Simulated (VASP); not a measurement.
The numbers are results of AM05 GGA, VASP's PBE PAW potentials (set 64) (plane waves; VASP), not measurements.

Input for VASP

POSCAR:
```
HgTe
4.6273490
  0.0000000000   0.7071067567   0.7071067567
  0.7071067567   0.0000000000   0.7071067567
  0.7071067567   0.7071067567   0.0000000000
Hg Te
1 1
Cart
  0.0000000000   0.0000000000   0.0000000000
  0.3535533783   0.3535533783   0.3535533783
```

### KPOINTS
```
Automatic
0
gamma
10 10 10
0 0 0
```

### INCAR
```
! general
SYSTEM  = HgTe
PREC    = Accurate
ENCUT   = 520
LREAL   = .False.
LASPH   = .True.

! electronic loop
EDIFF   = 1E-7
NELM    = 100
ALGO    = Normal
LMAXMIX = 6

! smearing
ISMEAR  = 1
SIGMA   = 0.1

! functional
GGA     = AM

! ions
ISIF    = 2

! output
LWAVE   = .False.
LCHARG  = .False.
```

POTCAR, in this order: Hg Te (PBE.64 set). Program: vasp_std.

Output of the run:

**OSZICAR**
```
       N       E                     dE             d eps       ncg     rms          rms(c)
DAV:   1     0.107701822439E+03    0.10770E+03   -0.81027E+03  1222   0.119E+03
DAV:   2     0.457105855988E+00   -0.10724E+03   -0.10213E+03  1327   0.266E+02
DAV:   3    -0.401060792195E+01   -0.44677E+01   -0.44389E+01  1512   0.564E+01
DAV:   4    -0.405765396803E+01   -0.47046E-01   -0.47033E-01  1639   0.526E+00
DAV:   5    -0.405784458548E+01   -0.19062E-03   -0.19062E-03  1517   0.303E-01    0.748E+00
DAV:   6    -0.385928317279E+01    0.19856E+00   -0.47627E-01  1407   0.100E+01    0.591E+00
DAV:   7    -0.385065489933E+01    0.86283E-02   -0.10729E-01  1407   0.254E+00    0.206E+00
DAV:   8    -0.384956702467E+01    0.10879E-02   -0.11230E-02  1242   0.142E+00    0.586E-01
DAV:   9    -0.384956225826E+01    0.47664E-05   -0.88144E-04  1462   0.358E-01    0.126E-01
DAV:  10    -0.384960478385E+01   -0.42526E-04   -0.10113E-04  1310   0.101E-01    0.470E-02
DAV:  11    -0.384963017739E+01   -0.25394E-04   -0.57924E-05  1317   0.619E-02    0.430E-02
DAV:  12    -0.384962794616E+01    0.22312E-05   -0.49667E-06  1437   0.247E-02    0.217E-02
DAV:  13    -0.384962793466E+01    0.11499E-07   -0.89886E-07  1342   0.568E-03
   1 F= -.38496279E+01 E0= -.38497011E+01  d E =0.219524E-03
```

File OUTCAR:
```
------------------------ aborting loop because EDIFF is reached ----------------------------------------
  FORCE on cell =-STRESS in cart. coord.  units (eV):
  Direction    XX          YY          ZZ          XY          YZ          ZX
  --------------------------------------------------------------------------------------
  Total       -0.0172707     -0.0172707     -0.0172707     -0.0000000      0.0000000      0.0000000
  in kB       -0.3949467     -0.3949467     -0.3949467     -0.0000000      0.0000000      0.0000000
  external PRESSURE =      -0.3949467 kB  Pullay stress =       0.0000000 kB
  volume of cell :       70.06
      direct lattice vectors                 reciprocal lattice vectors
     0.000000000  3.272029743  3.272029743    -0.152810347  0.152810347  0.152810347
     3.272029743  0.000000000  3.272029743     0.152810347 -0.152810347  0.152810347
     3.272029743  3.272029743  0.000000000     0.152810347  0.152810347 -0.152810347
 POSITION                                       TOTAL-FORCE (eV/Angst)
 -----------------------------------------------------------------------------------
      0.00000      0.00000      0.00000         0.000000     -0.000000      0.000000
      1.63601      1.63601      1.63601        -0.000000      0.000000     -0.000000
 -----------------------------------------------------------------------------------
    total drift:                               -0.000000     -0.000000     -0.000000
  FREE ENERGIE OF THE ION-ELECTRON SYSTEM (eV)
  ---------------------------------------------------
  free  energy   TOTEN  =        -3.8496279347 eV

  energy  without entropy=       -3.8498474589  energy(sigma->0) =       -3.84970111
```
(Selected blocks of OUTCAR.)

File OUTCAR:
```
 val. band max:        2.5304036483   @ k =   0.1000   0.0000   0.0000

 cond. band min:       2.6372310470   @ k =   0.0000   0.0000   0.0000


 Fermi energy:         2.6273526090

 k-point     1 :       0.0000    0.0000    0.0000
  band No.  band energies     occupation
      1      -9.1108      2.00000
      2      -4.5083      2.00000
      3      -4.5083      2.00000
      4      -4.5083      2.00000
      5      -4.0215      2.00000
      6      -4.0215      2.00000
      7       1.7917      2.00000
      8       2.6372      0.83370
      9       2.6372      0.83370
     10       2.6372      0.83370
     11       6.9252      0.00000
     12       6.9252      0.00000
     13       6.9252      0.00000

 k-point     2 :       0.1000    0.0000    0.0000
  band No.  band energies     occupation
      1      -9.0647      2.00000
      2      -4.4954      2.00000
      3      -4.4954      2.00000
      4      -4.4902      2.00000
      5      -4.0228      2.00000
      6      -4.0228      2.00000
      7       1.0430      2.00000
      8       2.5304      2.04333
      9       2.5304      2.04333
     10       3.1225     -0.00000
     11       6.8421      0.00000
     12       7.0720      0.00000
     13       7.0720      0.00000

 k-point     3 :       0.2000    0.0000    0.0000
  band No.  band energies     occupation
      1      -8.9400      2.00000
      2      -4.4631      2.00000
      3      -4.4631      2.00000
      4      -4.4193      2.00000
      5      -4.0237      2.00000
      6      -4.0237      2.00000
      7      -0.0938      2.00000
      8       2.2763      2.00001
      9       2.2763      2.00001
     10       3.4523     -0.00000
     11       7.1585      0.00000
     12       7.3898      0.00000
     13       7.3898      0.00000

 k-point     4 :       0.3000    0.0000    0.0000
  band No.  band energies     occupation
      1      -8.7779      2.00000
      2      -4.4272      2.00000
      3      -4.4272      2.00000
...
```

Unless said otherwise, spin-orbit coupling is left out, though it shifts the bands of the heavy elements here.

The compound is HgTe in the zinc blende structure. It was relaxed first. It has no gap in this run: the threefold level at Γ (2.6372 eV) is only partly filled, so valence and conduction bands touch there. The distance between the printed "val. band max" and "cond. band min" comes from the spacing of the k-mesh and isn't a band gap.
